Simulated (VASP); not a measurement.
These are PBE GGA with D3 dispersion (Becke-Johnson damping), VASP's PBE PAW potentials (set 64) (plane waves; VASP) values and carry that method's errors.

A VASP calculation is set up with these files.

KPOINTS:
```
Automatic mesh
0
Gamma
13 13 13
0 0 0
```

File POSCAR:
```
Cu3N
7.5718140
  0.5000000133   0.0000000000   0.0000000000
  0.0000000000   0.5000000133   0.0000000000
  0.0000000000   0.0000000000   0.5000000133
Cu N
3 1
Cart
  0.2500000066   0.0000000000   0.0000000000
  0.0000000000   0.2500000066   0.0000000000
  0.0000000000   0.0000000000   0.2500000066
  0.0000000000   0.0000000000   0.0000000000
```

### INCAR
```
LCHARG = F
NELM = 100   # most electronic steps
PREC = Accurate
LREAL = F
NEDOS = 1001
LWAVE = F
ISMEAR = 0
IVDW = 12   # D3, Becke-Johnson
LMAXMIX = 4
SIGMA = 0.01
GGA = PE
SYSTEM = Cu3N
NBANDS = 69
ALGO = Normal
LASPH = T   # aspherical one-centre terms
LOPTICS = T
CSHIFT = 0.1
ENCUT = 520
EDIFF = 1E-7   # SCF stop (eV)
```

POTCAR, in this order: Cu N (PBE.64 set). Program: vasp_std.

Output

### OSZICAR
```
       N       E                     dE             d eps       ncg     rms          rms(c)
DAV:   1     0.327609541404E+03    0.32761E+03   -0.11876E+04 15892   0.873E+02
DAV:   2     0.413795619645E+02   -0.28623E+03   -0.23970E+03 11600   0.215E+02
DAV:   3    -0.206082021161E+02   -0.61988E+02   -0.56411E+02 12757   0.826E+01
DAV:   4    -0.230321568966E+02   -0.24240E+01   -0.24081E+01 13467   0.192E+01
DAV:   5    -0.230567410229E+02   -0.24584E-01   -0.24579E-01 13419   0.195E+00    0.158E+01
DAV:   6    -0.207787901654E+02    0.22780E+01   -0.70312E+00 16566   0.518E+01    0.101E+01
DAV:   7    -0.184070079276E+02    0.23718E+01   -0.26126E+00 16544   0.282E+01    0.224E+00
DAV:   8    -0.183841327631E+02    0.22875E-01   -0.10969E-01 12967   0.120E+00    0.143E+00
DAV:   9    -0.183608553982E+02    0.23277E-01   -0.97894E-03 18366   0.889E-01    0.189E-01
DAV:  10    -0.183609385007E+02   -0.83103E-04   -0.16640E-03 16651   0.271E-01    0.996E-02
DAV:  11    -0.183609158233E+02    0.22677E-04   -0.26702E-04 16916   0.201E-01    0.404E-02
DAV:  12    -0.183608958059E+02    0.20017E-04   -0.34567E-05 16892   0.654E-02    0.854E-03
DAV:  13    -0.183608965334E+02   -0.72748E-06   -0.28439E-06 13324   0.676E-03    0.460E-03
DAV:  14    -0.183608959217E+02    0.61168E-06   -0.51674E-07 15878   0.108E-02    0.142E-03
DAV:  15    -0.183608960212E+02   -0.99519E-07   -0.44714E-08 11325   0.166E-03
   1 F= -.19769383E+02 E0= -.19769383E+02  d E =-.996689E-27
 imaginary and real dielectric function
```

**OUTCAR**
```
------------------------ aborting loop because EDIFF is reached ----------------------------------------
 Edisp (eV)   -1.40849
  FORCE on cell =-STRESS in cart. coord.  units (eV):
  Direction    XX          YY          ZZ          XY          YZ          ZX
  --------------------------------------------------------------------------------------
  Total       0.05673     0.05673     0.05673     0.00000     0.00000     0.00000
  in kB       1.67510     1.67510     1.67510     0.00000     0.00000     0.00000
  external pressure =        1.68 kB  Pullay stress =        0.00 kB
  volume of cell :       54.26
      direct lattice vectors                 reciprocal lattice vectors
     3.785907100  0.000000000  0.000000000     0.264137490  0.000000000  0.000000000
     0.000000000  3.785907100  0.000000000     0.000000000  0.264137490  0.000000000
     0.000000000  0.000000000  3.785907100     0.000000000  0.000000000  0.264137490
  FREE ENERGIE OF THE ION-ELECTRON SYSTEM (eV)
  ---------------------------------------------------
  free  energy   TOTEN  =       -19.7693833214 eV

  energy  without entropy=      -19.7693833214  energy(sigma->0) =      -19.76938332

 plasma frequency squared (from intraband transitions) (eV^2)
  --------------------------------------------------------------------------------------
       0.000       0.000      -0.000
       0.000       0.000       0.000
       0.000       0.000       0.000

 plasma frequency squared (from interband transitions, int dw w eps(2)(w)) (eV^2)
  --------------------------------------------------------------------------------------
     483.004       0.000       0.000       0.000       0.000      -0.000
       0.000      -0.000     483.004       0.000      -0.000      -0.000
       0.000       0.000      -0.000       0.000     483.004       0.000
```
(Selected blocks of OUTCAR.)

OUTCAR:
```
 val. band max:        5.0691710358   @ k =   0.4615   0.4615   0.3846

 cond. band min:       5.4962425667   @ k =   0.4615   0.4615   0.0000


 Fermi energy:         5.1416132783

 k-point     1 :       0.0000    0.0000    0.0000
  band No.  band energies     occupation
      1     -11.8703      2.00000
      2      -0.2237      2.00000
      3       0.2670      2.00000
      4       0.2670      2.00000
      5       0.2670      2.00000
      6       1.1763      2.00000
      7       1.1763      2.00000
      8       1.1763      2.00000
      9       1.6026      2.00000
     10       1.6026      2.00000
     11       2.5434      2.00000
     12       2.5434      2.00000
     13       2.7400      2.00000
     14       2.7400      2.00000
     15       2.7400      2.00000
     16       3.2829      2.00000
     17       3.2829      2.00000
     18       3.2829      2.00000
     19       3.3252      2.00000
     20       6.2212      0.00000
     21      10.5411      0.00000
     22      10.5411      0.00000
     23      11.8030      0.00000
     24      11.8030      0.00000
     25      11.8030      0.00000
     26      17.5516      0.00000
     27      17.5516      0.00000
     28      17.5516      0.00000
     29      17.9939      0.00000
     30      20.7826      0.00000
     31      20.7826      0.00000
     32      20.7826      0.00000
     33      22.9434      0.00000
     34      22.9434      0.00000
     35      24.8485      0.00000
     36      24.8485      0.00000
     37      24.8485      0.00000
     38      27.5087      0.00000
     39      30.2726      0.00000
     40      30.2726      0.00000
     41      30.2726      0.00000
     42      30.7015      0.00000
     43      32.9547      0.00000
     44      32.9547      0.00000
     45      32.9547      0.00000
     46      39.2532      0.00000
     47      39.2532      0.00000
     48      40.8080      0.00000
     49      40.8080      0.00000
     50      40.8080      0.00000
     51      45.1292      0.00000
...
```

The dielectric response may not be converged in the k-mesh; for small gaps it tends to come out too large.

The structure comes from a measured Cu3N entry (Pm-3m) of the Crystallography Open Database, whose conditions weren't checked. It was relaxed first.
